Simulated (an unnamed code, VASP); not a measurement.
# C (amorphous carbon): VASP beside the unnamed code, part 2 of 2

Wanted: the spread between two codes on one cell, functional and k mesh. The cell is taken from a series of runs on this material, whose earlier steps may have relaxed, scaled, displaced or heated it; both programs get it as it stands.

VASP 6.6.1 and the unnamed code.

So far. Step 4 (Comparison): The forces differ by 13 meV/Å r.m.s., which is 0.9 % of the r.m.s. force of 1.429 eV/Å (both taken over all components).

**5. VASP: single point, revPBE, pair 2**

Level of this step: revPBE; plane waves and PAW (C) (VASP).

A single point takes one fixed geometry, so differences don't come from the geometry; what else differs is listed under the comparison.

Input file INCAR:

```
SYSTEM = C
PREC = Accurate
ENCUT = 600
EDIFF = 1E-06
NELM = 120
ISMEAR = 0
SIGMA = 0.05
LREAL = Auto
ALGO = Normal
GGA = RE
NBANDS = 176
LORBIT = 11
LWAVE = .FALSE.
LCHARG = .FALSE.
ISIF = 2
LASPH = .TRUE.
GGA_COMPAT = .FALSE.
KPAR = 8
```

Input file POSCAR:

```
C
1.0
    7.5903000000      0.0000000000      0.0000000000
    0.0000000000      7.5903000000      0.0000000000
    0.0000000000      0.0000000000      7.5903000000
C
64
Direct
    0.5518600000      0.1096800000      0.9379900000
    0.3113200000      0.7984600000      0.9104500000
    0.9366400000      0.1451600000      0.4362100000
    0.4099800000      0.9339300000      0.6296400000
    0.0149700000      0.5275100000      0.5731200000
    0.3989200000      0.9253000000      0.3160600000
    0.4867600000      0.5556900000      0.0361000000
    0.4083400000      0.3602000000      0.7391800000
    0.6293700000      0.4076900000      0.0515700000
    0.8918800000      0.1954000000      0.0981200000
    0.3593000000      0.0457900000      0.4793600000
    0.8381700000      0.4384800000      0.5879800000
    0.9080000000      0.9801300000      0.3592400000
    0.0773700000      0.8645200000      0.6897100000
    0.2297900000      0.8090900000      0.0753500000
    0.8198500000      0.2294800000      0.5906900000
    0.8907100000      0.7785800000      0.0701300000
    0.7630800000      0.6910300000      0.7641100000
    0.5450300000      0.2274700000      0.7807600000
    0.2195700000      0.3307000000      0.8112000000
    0.9205400000      0.9470100000      0.7303100000
    0.0582100000      0.9038200000      0.0899500000
    0.9814500000      0.8069500000      0.3821900000
    0.0410500000      0.5357900000      0.2314000000
    0.0017200000      0.5279000000      0.8988700000
    0.4563100000      0.6019900000      0.2072400000
    0.2594500000      0.9268800000      0.7730700000
    0.5562700000      0.4991500000      0.3358500000
    0.2120000000      0.3261300000      0.0090500000
    0.6037300000      0.9579100000      0.6120800000
    0.7289800000      0.8867700000      0.7595000000
    0.6840300000      0.3109500000      0.9038000000
    0.4274100000      0.3540600000      0.4094000000
    0.9531200000      0.1363700000      0.7881100000
    0.4095300000      0.6351400000      0.8854800000
    0.2557600000      0.6643700000      0.4441200000
    0.1451700000      0.4939800000      0.4195400000
    0.8686600000      0.6523700000      0.9078400000
    0.6280000000      0.1345500000      0.2631300000
    0.7858400000      0.2546100000      0.2390100000
    0.1025400000      0.4658400000      0.0660000000
    0.5138300000      0.1830500000      0.4471800000
    0.7136600000      0.9608200000      0.2756300000
    0.4082000000      0.5594100000      0.7194600000
    0.6669000000      0.9560700000      0.9369000000
    0.6158800000      0.8677100000      0.4118600000
    0.9459700000      0.6918000000      0.2436100000
    0.2149800000      0.1574700000      0.1166000000
    0.7286500000      0.8819500000      0.0917100000
    0.1408300000      0.1475600000      0.7283500000
    0.6344700000      0.1562200000      0.6167000000
    0.1039200000      0.4794400000      0.7503000000
    0.5073300000      0.1540300000      0.1233600000
    0.0445400000      0.0758400000      0.1387500000
    0.3226600000      0.7393800000      0.2595900000
    0.4096900000      0.6926800000      0.5695300000
    0.5885100000      0.6702000000      0.4789800000
    0.0766500000      0.7440800000      0.5368500000
    0.8505600000      0.2321300000      0.9355300000
    0.3562400000      0.0666500000      0.1690200000
    0.7171800000      0.5937900000      0.6102200000
    0.6942100000      0.4242100000      0.2268000000
    0.1798700000      0.1621800000      0.5158400000
    0.2364400000      0.3237800000      0.4382200000
```

Input file KPOINTS:

```
Automatic mesh
0
Gamma
2 2 2
0 0 0
```

The projector-augmented-wave data sets are C (PBE family, release 64).

Run with:

```console
mpirun -np 8 vasp_std
```

Numbers of over 12 decimals in the logs are rounded to 6 here.

The program printed:

```text
[banner, memory and clock lines left out]
running    8 mpi-ranks, on    1 nodes
[...]
|                                                                             |
|           W    W    AA    RRRRR   N    N  II  N    N   GGGG   !!!           |
|           W    W   A  A   R    R  NN   N  II  NN   N  G    G  !!!           |
|           W    W  A    A  R    R  N N  N  II  N N  N  G       !!!           |
|           W WW W  AAAAAA  RRRRR   N  N N  II  N  N N  G  GGG   !            |
|           WW  WW  A    A  R   R   N   NN  II  N   NN  G    G                |
|           W    W  A    A  R    R  N    N  II  N    N   GGGG   !!!           |
|                                                                             |
|     For optimal performance we recommend to set                             |
|       NCORE = 2 up to number-of-cores-per-socket                            |
|     NCORE specifies how many cores store one orbital (NPAR=cpu/NCORE).      |
|     This setting can greatly improve the performance of VASP for DFT.       |
[...]
|     multi-core architectures or massively parallel machines. Do your        |
|     Unfortunately you need to use the default for GW and RPA                |
|     calculations (for HF NCORE is supported but not extensively tested      |
|     yet).                                                                   |
|                                                                             |

 [... a notice as in an earlier step ...]

 LDA part: xc-table for (Slater+PW92), standard interpolation
 POSCAR, INCAR and KPOINTS ok, starting setup
[...]
entering main loop
       N       E                     dE             d eps       ncg     rms          rms(c)
DAV:   1     0.996616095870E+03    0.99662E+03   -0.14570E+05  2816   0.157E+03
DAV:   2    -0.438340996821E+03   -0.14350E+04   -0.13505E+04  3376   0.299E+02
DAV:   3    -0.529584471442E+03   -0.91243E+02   -0.88701E+02  3440   0.690E+01
DAV:   4    -0.531846307688E+03   -0.22618E+01   -0.22455E+01  3432   0.108E+01
[...]
DAV:  16    -0.508157252053E+03   -0.38608E-04   -0.47607E-05  3104   0.186E-02    0.764E-03
DAV:  17    -0.508157257412E+03   -0.53589E-05   -0.80991E-06  3360   0.756E-03    0.395E-03
DAV:  18    -0.508157257787E+03   -0.37568E-06   -0.10789E-06  2032   0.301E-03
   1 F= -.50815726E+03 E0= -.50815329E+03  d E =-.793211E-02
```

Hardware: 8 MPI ranks of Intel Xeon 6975P-C (Granite Rapids), shared host.

Parts of OUTCAR (step 5):

```text
  Total       21.6441349     16.9969745      3.3286383     11.0779249      5.3348717     -7.0788102
  in kB       79.3001466     62.2738021     12.1955213     40.5874881     19.5459928    -25.9354643
  external PRESSURE =      51.2564900 kB  Pullay stress =       0.0000000 kB

 POSITION                                       TOTAL-FORCE (eV/Angst)
 -----------------------------------------------------------------------------------
      4.18878      0.83250      7.11963         0.864405     -0.530940      0.496565
      2.36301      6.06055      6.91059        -0.760529      0.263143      2.993257
      7.10938      1.10181      3.31096        -0.486326      1.565633      1.252747
      3.11187      7.08881      4.77916        -2.491136     -3.729119      0.988993
      0.11363      4.00396      4.35015         2.801873     -0.772940      1.070271
      3.02792      7.02330      2.39899        -1.325035      0.224468      0.654047
      3.69465      4.21785      0.27401         0.890578     -1.549284      1.580732
      3.09942      2.73403      5.61060        -2.496985      1.075385      0.328114
      4.77711      3.09449      0.39143        -3.405385      4.992837      0.269725
      6.76964      1.48314      0.74476         2.208230     -1.391154      1.536607
      2.72719      0.34756      3.63849        -1.984908     -0.804500     -1.185016
      6.36196      3.32819      4.46294        -0.460083      0.258044     -0.567493
      6.89199      7.43948      2.72674        -1.618218     -1.349260      0.496485
      0.58726      6.56197      5.23511         0.529747     -0.726826     -1.321743
[...]
-----------------------------------------------------------------------------------
    total drift:                                0.008673      0.002889     -0.003544

  FREE ENERGIE OF THE ION-ELECTRON SYSTEM (eV)
  ---------------------------------------------------
  free  energy   TOTEN  =      -508.1572577874 eV

  energy  without entropy=     -508.1493256753  energy(sigma->0) =     -508.15329173

[... 2 further parts left out ...]
```

The run ends at a pressure of 5.13 GPa, with forces up to 6.0 eV/Å.

**6. The unnamed code: single point, revPBE, pair 2**

The same cell, functional, mesh and smearing now go to the unnamed code, which takes its cutoff from its data sets.

The cell is taken from a series of runs on this material, whose earlier steps may have relaxed, scaled, displaced or heated it; both programs get it as it stands.

Input file input.yaml:

```yaml
crystal:
  lattice:
    - [7.5903, 0.0, 0.0]
    - [0.0, 7.5903, 0.0]
    - [0.0, 0.0, 7.5903]
  atoms:
    - { symbol: C, position: [0.55186, 0.10968, 0.93799] }
    - { symbol: C, position: [0.31132, 0.79846, 0.91045] }
    - { symbol: C, position: [0.93664, 0.14516, 0.43621] }
    - { symbol: C, position: [0.40998, 0.93393, 0.62964] }
    - { symbol: C, position: [0.01497, 0.52751, 0.57312] }
    - { symbol: C, position: [0.39892, 0.9253, 0.31606] }
    - { symbol: C, position: [0.48676, 0.55569, 0.0361] }
    - { symbol: C, position: [0.40834, 0.3602, 0.73918] }
    - { symbol: C, position: [0.62937, 0.40769, 0.05157] }
    - { symbol: C, position: [0.89188, 0.1954, 0.09812] }
    - { symbol: C, position: [0.3593, 0.04579, 0.47936] }
    - { symbol: C, position: [0.83817, 0.43848, 0.58798] }
    - { symbol: C, position: [0.908, 0.98013, 0.35924] }
    - { symbol: C, position: [0.07737, 0.86452, 0.68971] }
    - { symbol: C, position: [0.22979, 0.80909, 0.07535] }
    - { symbol: C, position: [0.81985, 0.22948, 0.59069] }
    - { symbol: C, position: [0.89071, 0.77858, 0.07013] }
    - { symbol: C, position: [0.76308, 0.69103, 0.76411] }
    - { symbol: C, position: [0.54503, 0.22747, 0.78076] }
    - { symbol: C, position: [0.21957, 0.3307, 0.8112] }
    - { symbol: C, position: [0.92054, 0.94701, 0.73031] }
    - { symbol: C, position: [0.05821, 0.90382, 0.08995] }
    - { symbol: C, position: [0.98145, 0.80695, 0.38219] }
    - { symbol: C, position: [0.04105, 0.53579, 0.2314] }
    - { symbol: C, position: [0.00172, 0.5279, 0.89887] }
    - { symbol: C, position: [0.45631, 0.60199, 0.20724] }
    - { symbol: C, position: [0.25945, 0.92688, 0.77307] }
    - { symbol: C, position: [0.55627, 0.49915, 0.33585] }
    - { symbol: C, position: [0.212, 0.32613, 0.00905] }
    - { symbol: C, position: [0.60373, 0.95791, 0.61208] }
    - { symbol: C, position: [0.72898, 0.88677, 0.7595] }
    - { symbol: C, position: [0.68403, 0.31095, 0.9038] }
    - { symbol: C, position: [0.42741, 0.35406, 0.4094] }
    - { symbol: C, position: [0.95312, 0.13637, 0.78811] }
    - { symbol: C, position: [0.40953, 0.63514, 0.88548] }
    - { symbol: C, position: [0.25576, 0.66437, 0.44412] }
    - { symbol: C, position: [0.14517, 0.49398, 0.41954] }
    - { symbol: C, position: [0.86866, 0.65237, 0.90784] }
    - { symbol: C, position: [0.628, 0.13455, 0.26313] }
    - { symbol: C, position: [0.78584, 0.25461, 0.23901] }
    - { symbol: C, position: [0.10254, 0.46584, 0.066] }
    - { symbol: C, position: [0.51383, 0.18305, 0.44718] }
    - { symbol: C, position: [0.71366, 0.96082, 0.27563] }
    - { symbol: C, position: [0.4082, 0.55941, 0.71946] }
    - { symbol: C, position: [0.6669, 0.95607, 0.9369] }
    - { symbol: C, position: [0.61588, 0.86771, 0.41186] }
    - { symbol: C, position: [0.94597, 0.6918, 0.24361] }
    - { symbol: C, position: [0.21498, 0.15747, 0.1166] }
    - { symbol: C, position: [0.72865, 0.88195, 0.09171] }
    - { symbol: C, position: [0.14083, 0.14756, 0.72835] }
    - { symbol: C, position: [0.63447, 0.15622, 0.6167] }
    - { symbol: C, position: [0.10392, 0.47944, 0.7503] }
    - { symbol: C, position: [0.50733, 0.15403, 0.12336] }
    - { symbol: C, position: [0.04454, 0.07584, 0.13875] }
    - { symbol: C, position: [0.32266, 0.73938, 0.25959] }
    - { symbol: C, position: [0.40969, 0.69268, 0.56953] }
    - { symbol: C, position: [0.58851, 0.6702, 0.47898] }
    - { symbol: C, position: [0.07665, 0.74408, 0.53685] }
    - { symbol: C, position: [0.85056, 0.23213, 0.93553] }
    - { symbol: C, position: [0.35624, 0.06665, 0.16902] }
    - { symbol: C, position: [0.71718, 0.59379, 0.61022] }
    - { symbol: C, position: [0.69421, 0.42421, 0.2268] }
    - { symbol: C, position: [0.17987, 0.16218, 0.51584] }
    - { symbol: C, position: [0.23644, 0.32378, 0.43822] }
kpoints:
  mp_grid: { grid: [2, 2, 2] }
hamiltonian:
  xc: revpbe
scf:
  occupations: { method: gaussian, width: 0.05 }
output:
  forces: true
  stress: true
  populations: true
  dos:
    method: { smearing: { sigma: 0.1 } }
    de: 0.1
    projected: { site_lists: { C: [C] } }
  eigenvalues: true
  write_density: true
  write_potential: true
  volumetric_format: npy
  elf: true
```

Run with:

```console
dft run input.yaml --threads 4 --pin off --max-ram 8192MiB --backend cpu --events-out ev --progress --plain --runs-dir out
```

The program printed:

```text
[...]
Crystal: 64 atoms, lattice volume = 437.297 Å³
Basis set: ecut = 420 eV, 8409 PW (Γ), exchange–correlation on 108×108×108 points (8 copies of the dense FFT grid, shifted against one another)
Bands: 192, of which v1, the nominal top of the filled ones, is band 128 counted from 1 (127 counted from 0)
Symmetry: 1 space group operations
[...]
k-points: 8
[...]
--- Löwdin populations: 64 sites ---
  site symbol       q [e]
     0      C      3.9630
     1      C      3.9633
     2      C      4.0346
     3      C      3.9663
     4      C      3.9489
     5      C      3.9827
     6      C      3.9775
     7      C      3.9741
[...]
60      C      4.0270
    61      C      3.9921
    62      C      4.0122
    63      C      3.9357
  spilling = 0.006202 (of n_electrons = 256.000000)
[key lines of the parts left out:]
SCF converged after 10 iterations
Free energy (F): -16061.249538 eV
Fermi energy:    10.818993 eV
```

It took 23 s on 4 threads of Arm Neoverse V2, shared host; peak memory 2.1 GiB.

**7. Side by side**

What differs besides the data sets and the points named for the pairs above, as far as they apply: the cutoff is 420 eV in the unnamed code and 600 eV in VASP (PREC = Accurate, projectors in real space). Total energies have different zeros and are not compared.

Compared:

| quantity | unnamed code | VASP | difference |
| --- | --- | --- | --- |
| pressure (GPa) | 5.20 | 5.13 | +0.08 |

Forces on 9 of the 64 atoms, those with the largest forces and the largest differences (eV/Å; atoms numbered as in POSCAR):

| atom | unnamed code x, y, z | VASP x, y, z |
| --- | --- | --- |
| C4 | -2.469, -3.703, 0.953 | -2.491, -3.729, 0.989 |
| C9 | -3.385, 4.979, 0.290 | -3.405, 4.993, 0.270 |
| C28 | -2.251, 2.623, 1.480 | -2.249, 2.621, 1.532 |
| C39 | 2.559, 0.927, 3.809 | 2.553, 0.942, 3.842 |
| C40 | -0.022, 0.431, 3.956 | -0.004, 0.430, 3.986 |
| C50 | 2.257, 2.908, 0.986 | 2.286, 2.908, 0.976 |
| C54 | -0.567, 1.733, -2.097 | -0.597, 1.769, -2.077 |
| C59 | 2.034, -0.911, -3.921 | 2.054, -0.917, -3.970 |
| C64 | 3.677, 3.914, -1.329 | 3.666, 3.928, -1.341 |

The forces differ by 19 meV/Å r.m.s., which is 1.2 % of the r.m.s. force of 1.619 eV/Å (both taken over all components).

**8. What came out**

```json
{
  "r.m.s. force difference (single point, revPBE, pair 1)": "0.94 % of the r.m.s. force",
  "r.m.s. force difference (single point, revPBE, pair 2)": "1.2 % of the r.m.s. force"
}
```

**Reading.** The r.m.s. force difference is 1.2 % of the r.m.s. force (single point, revPBE, pair 2), within the 3 % picked in this series as the mark of a large difference. Such differences can come from data sets, numerical settings and the points named under the comparisons, not from the functional's error against experiment.

[Lines on the potential files, build, host, timing and source positions are cut from VASP's logs without a mark.]

[Logs are printed without paths, hosts, clocks, repeated set-up lines and the standing remarks that a program may print on its own settings, such as how far it seeks lower states.]

[Hosts, paths, dates, database ids (printed as entryN), source tags and the programs' standing remarks are cut or masked in the printed files.]

[VASP runs that did not converge can be left out without a line of their own.]
